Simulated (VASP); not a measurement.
# LiNbO3: what each functional gives, and what it costs, part 3 of 6

Wanted: bands and gap of LiNbO3 from one functional after another. The start is a cell from a database of measured crystal structures.

VASP 6.6.1, plane waves and PAW; the level of theory is named at each step.

Still holding for the runs below: Spin-orbit coupling is off here; it would split degenerate levels.

So far, least gap on mesh and path (eV): step 2 (bands, level LDA, k 3×3×3) 3.51; step 3 (bands, level PBE, k 3×3×3) 3.57; step 4 (bands, level r2SCAN, k 3×3×3) 3.99.

**5. Bands with TB-mBJ, k 3×3×3**

This step: TB-mBJ; plane waves and PAW (Li_sv, Nb_sv, O) (VASP 6.6.1).

TB-mBJ is a local potential fitted to gaps: it costs far less than a hybrid but gives no energy.

INCAR reads:

```
SYSTEM = LiNbO3
PREC = Accurate
ENCUT = 650
EDIFF = 1E-06
NELM = 150
ISMEAR = 0
SIGMA = 0.02
LREAL = .FALSE.
ALGO = Normal
METAGGA = MBJ
LASPH = .TRUE.
NBANDS = 58
LORBIT = 11
LWAVE = .FALSE.
LCHARG = .FALSE.
KPAR = 2
NCORE = 4
```

POSCAR reads:

```
LiNbO3
1.0
    2.5758000000      1.4871388234      4.6230000000
   -2.5758000000      1.4871388234      4.6230000000
    0.0000000000     -2.9742776468      4.6230000000
Li Nb O
2 2 6
Direct
    0.2815000000      0.2815000000      0.2815000000
    0.7815000000      0.7815000000      0.7815000000
    0.0000550000      0.0000550000      0.0000550000
    0.5000550000      0.5000550000      0.5000550000
    0.1123100000      0.3583600000      0.7195900000
    0.7195900000      0.1123100000      0.3583600000
    0.3583600000      0.7195900000      0.1123100000
    0.2195900000      0.8583600000      0.6123100000
    0.8583600000      0.6123100000      0.2195900000
    0.6123100000      0.2195900000      0.8583600000
```

KPOINTS reads:

```
Automatic mesh
0
Gamma
3 3 3
0 0 0
```

KPOINTS_OPT reads:

```
Line mode
12
Line-mode
Reciprocal
  0.00000000   0.00000000   0.00000000 GAMMA
  0.50000000   0.00000000   0.00000000 L

  0.50000000   0.00000000   0.00000000 L
  0.50000000   0.23565315  -0.23565315 B1

  0.76434685   0.50000000   0.23565315 B
  0.50000000   0.50000000   0.50000000 Z

  0.50000000   0.50000000   0.50000000 Z
  0.00000000   0.00000000   0.00000000 GAMMA

  0.00000000   0.00000000   0.00000000 GAMMA
  0.36782657   0.00000000  -0.36782657 X

  0.63217343   0.36782657   0.00000000 Q
  0.50000000   0.50000000   0.00000000 F

  0.50000000   0.50000000   0.00000000 F
  0.63217343   0.63217343   0.23565315 P1

  0.63217343   0.63217343   0.23565315 P1
  0.50000000   0.50000000   0.50000000 Z

  0.50000000   0.00000000   0.00000000 L
  0.76434685   0.36782657   0.36782657 P
```

Potentials, in the order of the species: Li_sv, Nb_sv and O (PBE family, release 64).

On the command line:

```
$ mpirun -np 8 vasp_std
```

The program printed:

```text
[... set-up lines as in an earlier step ...]
 entering main loop
       N       E                     dE             d eps       ncg     rms          rms(c)
DAV:   1     0.123646890879E+04    0.12365E+04   -0.39626E+04   696   0.145E+03
DAV:   2     0.442769295258E+03   -0.79370E+03   -0.74383E+03   730   0.447E+02
DAV:   3     0.374064249204E+03   -0.68705E+02   -0.67067E+02  1016   0.128E+02
DAV:   4     0.367323352926E+03   -0.67409E+01   -0.66477E+01  1216   0.346E+01
[...]
DAV:  76     0.386263086857E+03   -0.73959E-05   -0.28686E-12   354   0.216E-05    0.452E-06
DAV:  77     0.386263084139E+03   -0.27176E-05   -0.43830E-13   354   0.169E-05    0.705E-06
DAV:  78     0.386263083281E+03   -0.85813E-06   -0.56236E-12   354   0.131E-05
   1 F= 0.38626308E+03 E0= 0.38626308E+03  d E =-.365237E-66
 Start KPOINTS_OPT (optional k-point list driver)
k-point batch [1-6\108]
       N       E                     dE             ncg
DAV:   1     0.856709649165E+03   -0.85975E+03      696
DAV:   2    -0.404931287147E+04   -0.49060E+04      696
DAV:   3    -0.446074138550E+04   -0.41143E+03      992
DAV:   4    -0.450603983652E+04   -0.45298E+02     1224
[...]
DAV:   8    -0.450938476502E+04   -0.66356E-04     1120
DAV:   9    -0.450938476864E+04   -0.36156E-05      792
DAV:  10    -0.450938476869E+04   -0.57859E-07      664
[...]
k-point batch [103-108\108]
       N       E                     dE             ncg
DAV:   1     0.819954452012E+03   -0.11214E+05      696
DAV:   2    -0.406960253032E+04   -0.48896E+04      696
DAV:   3    -0.447378514710E+04   -0.40418E+03     1024
DAV:   4    -0.451881817192E+04   -0.45033E+02     1224
[...]
DAV:   8    -0.452162487661E+04   -0.25627E-04     1040
DAV:   9    -0.452162487781E+04   -0.12001E-05      768
DAV:  10    -0.452162487785E+04   -0.41844E-07      616
```

It took 76 s on 8 MPI ranks of Intel Xeon 6975P-C (Granite Rapids), shared host; peak memory 1.8 GiB; 10 min of CPU time.

Parts of OUTCAR (step 5):

```text
  Total      -83.0326767    -83.0326767    -80.1113783      0.0000000      0.0000000      0.0000000
  in kB    -1252.0475605  -1252.0475605  -1207.9973793      0.0000000      0.0000000      0.0000000
  external PRESSURE =   -1237.3641668 kB  Pullay stress =       0.0000000 kB

 POSITION                                       TOTAL-FORCE (eV/Angst)
 -----------------------------------------------------------------------------------
      0.00000      0.00000      3.90412        -0.000000     -0.000000      0.195015
      0.00000      0.00000     10.83862        -0.000000      0.000000      0.195015
      0.00000      0.00000      0.00076        -0.000000     -0.000000     -1.130119
      0.00000      0.00000      6.93526        -0.000000     -0.000000     -1.130119
     -0.63378     -1.44031      5.50257        -0.516529      0.528041      0.311701
      1.56423      0.17129      5.50257        -0.199032     -0.711347      0.311701
     -0.93046      1.26902      5.50257         0.715561      0.183307      0.311701
     -1.64534     -0.21812      7.81407        -0.715561      0.183307      0.311701
      0.63378      1.53397      7.81407         0.516529      0.528041      0.311701
      1.01157     -1.31585      7.81407         0.199032     -0.711347      0.311701
 -----------------------------------------------------------------------------------
    total drift:                                0.000000     -0.000000     -1.159693

  FREE ENERGIE OF THE ION-ELECTRON SYSTEM (eV)
  ---------------------------------------------------
  free  energy   TOTEN  =       386.2630832808 eV

  energy  without entropy=      386.2630832808  energy(sigma->0) =      386.26308328

[... 2 parts as in an earlier step ...]

[... 1 further part left out ...]
[key lines of the parts left out:]
E-fermi :   4.5063
```

This functional is a potential without an energy, so its energies, forces and stress mean nothing and are not read.

Electronic bands along the path, in eV, zero at the valence-band top; v1 is the highest filled band, c1 the lowest empty one:

| point | v4 | v3 | v2 | v1 | c1 | c2 | c3 | c4 |
| --- | --- | --- | --- | --- | --- | --- | --- | --- |
| Γ | -0.59 | -0.42 | 0.00 | 0.00 | 4.28 | 4.28 | 4.77 | 5.63 |
| 0.45 of the way | -0.47 | -0.39 | -0.14 | -0.07 | 4.29 | 4.40 | 4.81 | 5.53 |
| L | -0.28 | -0.28 | -0.19 | -0.19 | 4.55 | 4.55 | 5.33 | 5.33 |
| 0.55 of the way | -0.44 | -0.44 | -0.16 | -0.16 | 4.46 | 4.46 | 5.36 | 5.36 |
| B1 | -0.55 | -0.55 | -0.22 | -0.22 | 4.57 | 4.57 | 5.34 | 5.34 |
| jump to B | -0.55 | -0.55 | -0.22 | -0.22 | 4.57 | 4.57 | 5.34 | 5.34 |
| 0.55 of the way | -0.48 | -0.48 | -0.21 | -0.21 | 4.97 | 4.97 | 5.37 | 5.37 |
| Z | -0.28 | -0.28 | -0.28 | -0.28 | 5.32 | 5.32 | 5.39 | 5.39 |
| 0.45 of the way | -0.56 | -0.35 | -0.04 | -0.04 | 4.69 | 4.69 | 4.96 | 5.69 |
| Γ | -0.59 | -0.42 | 0.00 | 0.00 | 4.28 | 4.28 | 4.77 | 5.63 |
| 0.45 of the way | -0.47 | -0.30 | -0.23 | -0.05 | 4.29 | 4.58 | 4.81 | 5.36 |
| X | -0.62 | -0.46 | -0.36 | -0.08 | 4.24 | 4.76 | 5.29 | 5.33 |
| jump to Q | -0.62 | -0.46 | -0.36 | -0.08 | 4.24 | 4.76 | 5.29 | 5.33 |
| 0.45 of the way | -0.65 | -0.56 | -0.42 | -0.10 | 4.27 | 4.82 | 5.19 | 5.31 |
| F | -0.64 | -0.64 | -0.49 | -0.14 | 4.37 | 4.85 | 5.19 | 5.19 |
| 0.55 of the way | -0.70 | -0.60 | -0.52 | -0.11 | 4.45 | 4.80 | 5.18 | 5.31 |
| P1 | -0.63 | -0.59 | -0.47 | -0.08 | 4.60 | 4.75 | 5.17 | 5.45 |
| 0.45 of the way | -0.50 | -0.41 | -0.35 | -0.13 | 4.90 | 5.07 | 5.22 | 5.48 |
| Z | -0.28 | -0.28 | -0.28 | -0.28 | 5.32 | 5.32 | 5.39 | 5.39 |
| jump to L | -0.28 | -0.28 | -0.19 | -0.19 | 4.55 | 4.55 | 5.33 | 5.33 |
| 0.45 of the way | -0.42 | -0.36 | -0.27 | -0.12 | 4.49 | 4.69 | 5.20 | 5.46 |
| P | -0.63 | -0.59 | -0.47 | -0.08 | 4.60 | 4.75 | 5.17 | 5.45 |

Of the projections kept (Li, Nb, O), the largest for each band there; the rest of the weight can lie on other orbitals:

| point | v4 | v3 | v2 | v1 | c1 | c2 | c3 | c4 |
| --- | --- | --- | --- | --- | --- | --- | --- | --- |
| Γ | O 0.89 | O 0.94 | O 0.99 | O 0.99 | Nb 0.89 | Nb 0.89 | Nb 0.83 | Nb 0.82 |
| L | O 0.97 | O 0.97 | O 0.97 | O 0.97 | Nb 0.87 | Nb 0.87 | Nb 0.79 | Nb 0.80 |
| B1 | O 0.93 | O 0.93 | O 0.96 | O 0.96 | Nb 0.86 | Nb 0.86 | Nb 0.79 | Nb 0.79 |
| B | O 0.93 | O 0.93 | O 0.96 | O 0.96 | Nb 0.86 | Nb 0.86 | Nb 0.79 | Nb 0.79 |
| Z | O 0.97 | O 0.97 | O 0.97 | O 0.97 | Nb 0.83 | Nb 0.83 | Nb 0.81 | Nb 0.81 |
| Γ | O 0.89 | O 0.94 | O 0.99 | O 0.99 | Nb 0.89 | Nb 0.89 | Nb 0.83 | Nb 0.82 |

The gap is 4.24 eV, indirect. Against LDA that is +0.73 eV; this run took 1.9 times the core time.

**6. Bands with SCAN, k 3×3×3**

This step: SCAN; plane waves and PAW (Li_sv, Nb_sv, O) (VASP 6.6.1).

SCAN adds the kinetic-energy density; it is numerically more delicate than r2SCAN.

INCAR: that of step 5 with these lines changed.

```diff
@@ -4,3 +4,3 @@
 EDIFF = 1E-06
-NELM = 150
+NELM = 100
 ISMEAR = 0
@@ -9,3 +9,3 @@
 ALGO = Normal
-METAGGA = MBJ
+METAGGA = SCAN
 LASPH = .TRUE.
```

POSCAR is that of step 5.

KPOINTS is that of step 5.

KPOINTS_OPT is that of step 5.

On the command line:

```
$ mpirun -np 8 vasp_std
```

The program printed:

```text
[... set-up lines as in an earlier step ...]
 entering main loop
       N       E                     dE             d eps       ncg     rms          rms(c)
DAV:   1     0.710056611458E+03    0.71006E+03   -0.40348E+04   696   0.149E+03
DAV:   2    -0.102031899464E+03   -0.81209E+03   -0.75960E+03   730   0.459E+02
DAV:   3    -0.172372292783E+03   -0.70340E+02   -0.68712E+02  1008   0.131E+02
DAV:   4    -0.179734348236E+03   -0.73621E+01   -0.72446E+01  1224   0.355E+01
[...]
DAV:  15    -0.137109524181E+03   -0.81215E-05   -0.92504E-07   624   0.846E-03    0.295E-03
DAV:  16    -0.137109522730E+03    0.14506E-05   -0.26422E-07   508   0.471E-03    0.186E-03
DAV:  17    -0.137109522051E+03    0.67966E-06   -0.13644E-07   504   0.390E-03
   1 F= -.13710952E+03 E0= -.13710952E+03  d E =-.144028E-72
 Start KPOINTS_OPT (optional k-point list driver)
k-point batch [1-6\108]
       N       E                     dE             ncg
DAV:   1     0.278490810801E+03   -0.14380E+04      696
DAV:   2    -0.458832896461E+04   -0.48668E+04      696
DAV:   3    -0.499849128658E+04   -0.41016E+03     1008
DAV:   4    -0.503761226747E+04   -0.39121E+02     1200
[...]
DAV:   8    -0.503924985601E+04   -0.50411E-04     1016
DAV:   9    -0.503924985911E+04   -0.31073E-05      776
DAV:  10    -0.503924985916E+04   -0.46419E-07      632
[...]
k-point batch [103-108\108]
       N       E                     dE             ncg
DAV:   1     0.240718009676E+03   -0.11793E+05      696
DAV:   2    -0.461359550495E+04   -0.48543E+04      696
DAV:   3    -0.501295512126E+04   -0.39936E+03     1008
DAV:   4    -0.505262761769E+04   -0.39672E+02     1184
DAV:   5    -0.505407766563E+04   -0.14500E+01     1024
DAV:   6    -0.505409941777E+04   -0.21752E-01     1056
DAV:   7    -0.505410030379E+04   -0.88602E-03     1000
DAV:   8    -0.505410032163E+04   -0.17845E-04      984
DAV:   9    -0.505410032259E+04   -0.95509E-06      808
```

The job ended after 1.9 min (8 MPI ranks; peak memory 1.8 GiB).

OUTCAR, selected parts (step 6):

```text
  Total       -0.9021543     -0.9021543     -0.7197536      0.0000000      0.0000000      0.0000000
  in kB      -13.6035617    -13.6035617    -10.8531457      0.0000000      0.0000000      0.0000000
  external PRESSURE =     -12.6867564 kB  Pullay stress =       0.0000000 kB

 POSITION                                       TOTAL-FORCE (eV/Angst)
 -----------------------------------------------------------------------------------
      0.00000      0.00000      3.90412         0.000000      0.000000     -0.017191
      0.00000      0.00000     10.83862         0.000000      0.000000     -0.017191
      0.00000      0.00000      0.00076         0.000000      0.000000      0.092698
      0.00000      0.00000      6.93526         0.000000      0.000000      0.092698
     -0.63378     -1.44031      5.50257        -0.067688     -0.055096     -0.025169
      1.56423      0.17129      5.50257         0.081559     -0.031072     -0.025169
     -0.93046      1.26902      5.50257        -0.013871      0.086168     -0.025169
     -1.64534     -0.21812      7.81407         0.013871      0.086168     -0.025169
      0.63378      1.53397      7.81407         0.067688     -0.055096     -0.025169
      1.01157     -1.31585      7.81407        -0.081559     -0.031072     -0.025169
 -----------------------------------------------------------------------------------
    total drift:                                0.000000      0.000000     -0.098987

  FREE ENERGIE OF THE ION-ELECTRON SYSTEM (eV)
  ---------------------------------------------------
  free  energy   TOTEN  =      -137.1095220506 eV

  energy  without entropy=     -137.1095220506  energy(sigma->0) =     -137.10952205

[... 2 parts as in an earlier step ...]

[... 1 further part left out ...]
[key lines of the parts left out:]
E-fermi :   3.3950
```

Electronic bands along the path, in eV, zero at the valence-band top; v1 is the highest filled band, c1 the lowest empty one:

| point | v4 | v3 | v2 | v1 | c1 | c2 | c3 | c4 |
| --- | --- | --- | --- | --- | --- | --- | --- | --- |
| Γ | -0.70 | -0.48 | -0.01 | -0.01 | 4.01 | 4.01 | 4.48 | 5.61 |
| 0.45 of the way | -0.49 | -0.43 | -0.19 | -0.08 | 4.05 | 4.14 | 4.57 | 5.39 |
| L | -0.31 | -0.31 | -0.22 | -0.22 | 4.31 | 4.31 | 5.15 | 5.15 |
| 0.55 of the way | -0.50 | -0.50 | -0.19 | -0.19 | 4.21 | 4.21 | 5.20 | 5.20 |
| B1 | -0.59 | -0.59 | -0.26 | -0.26 | 4.33 | 4.33 | 5.19 | 5.19 |
| jump to B | -0.59 | -0.59 | -0.26 | -0.26 | 4.33 | 4.33 | 5.19 | 5.19 |
| 0.55 of the way | -0.55 | -0.55 | -0.26 | -0.26 | 4.77 | 4.77 | 5.24 | 5.24 |
| Z | -0.32 | -0.32 | -0.32 | -0.32 | 5.08 | 5.08 | 5.27 | 5.27 |
| 0.45 of the way | -0.62 | -0.42 | -0.05 | -0.05 | 4.50 | 4.50 | 4.68 | 5.52 |
| Γ | -0.70 | -0.48 | -0.01 | -0.01 | 4.01 | 4.01 | 4.48 | 5.61 |
| 0.45 of the way | -0.53 | -0.34 | -0.29 | -0.06 | 4.06 | 4.33 | 4.57 | 5.21 |
| X | -0.72 | -0.51 | -0.40 | -0.11 | 3.99 | 4.51 | 5.11 | 5.20 |
| jump to Q | -0.72 | -0.51 | -0.40 | -0.11 | 3.99 | 4.51 | 5.11 | 5.20 |
| 0.45 of the way | -0.73 | -0.60 | -0.44 | -0.14 | 4.01 | 4.57 | 5.04 | 5.18 |
| F | -0.72 | -0.67 | -0.50 | -0.19 | 4.10 | 4.59 | 5.04 | 5.09 |
| 0.55 of the way | -0.80 | -0.63 | -0.54 | -0.15 | 4.19 | 4.56 | 5.03 | 5.19 |
| P1 | -0.76 | -0.63 | -0.51 | -0.11 | 4.36 | 4.53 | 5.01 | 5.32 |
| 0.45 of the way | -0.56 | -0.47 | -0.42 | -0.17 | 4.68 | 4.86 | 5.08 | 5.35 |
| Z | -0.32 | -0.32 | -0.32 | -0.32 | 5.08 | 5.08 | 5.27 | 5.27 |
| jump to L | -0.31 | -0.31 | -0.22 | -0.22 | 4.31 | 4.31 | 5.15 | 5.15 |
| 0.45 of the way | -0.49 | -0.45 | -0.30 | -0.14 | 4.26 | 4.45 | 5.01 | 5.31 |
| P | -0.76 | -0.63 | -0.51 | -0.11 | 4.36 | 4.53 | 5.01 | 5.32 |

Of the projections kept (Li, Nb, O), the largest for each band there; the rest of the weight can lie on other orbitals:

| point | v4 | v3 | v2 | v1 | c1 | c2 | c3 | c4 |
| --- | --- | --- | --- | --- | --- | --- | --- | --- |
| Γ | O 0.86 | O 0.94 | O 0.99 | O 0.99 | Nb 0.88 | Nb 0.88 | Nb 0.80 | Nb 0.80 |
| L | O 0.97 | O 0.97 | O 0.97 | O 0.97 | Nb 0.86 | Nb 0.86 | Nb 0.77 | Nb 0.77 |
| B1 | O 0.92 | O 0.92 | O 0.95 | O 0.95 | Nb 0.83 | Nb 0.83 | Nb 0.77 | Nb 0.77 |
| B | O 0.92 | O 0.92 | O 0.95 | O 0.95 | Nb 0.83 | Nb 0.83 | Nb 0.77 | Nb 0.77 |
| Z | O 0.97 | O 0.97 | O 0.97 | O 0.97 | Nb 0.82 | Nb 0.82 | Nb 0.78 | Nb 0.78 |
| Γ | O 0.86 | O 0.94 | O 0.99 | O 0.99 | Nb 0.88 | Nb 0.88 | Nb 0.80 | Nb 0.80 |

The gap is 3.98 eV, indirect. Against LDA that is +0.47 eV; this run took 3 times the core time.

[end of part 3 of 6]

[Lines on the potential files, build, host, timing and source positions are cut from VASP's logs without a mark.]

[Logs are printed without paths, hosts, clocks, repeated set-up lines and the standing remarks that a program may print on its own settings, such as how far it seeks lower states.]

[Hosts, paths, dates, database ids (printed as entryN), source tags and the programs' standing remarks are cut or masked in the printed files.]

[A measured line is paired with the nearest computed mode of its activity, which favours agreement.]

[In band tables of VASP the shares of atoms and orbitals are scaled to a sum of 1 inside the atoms' spheres.]
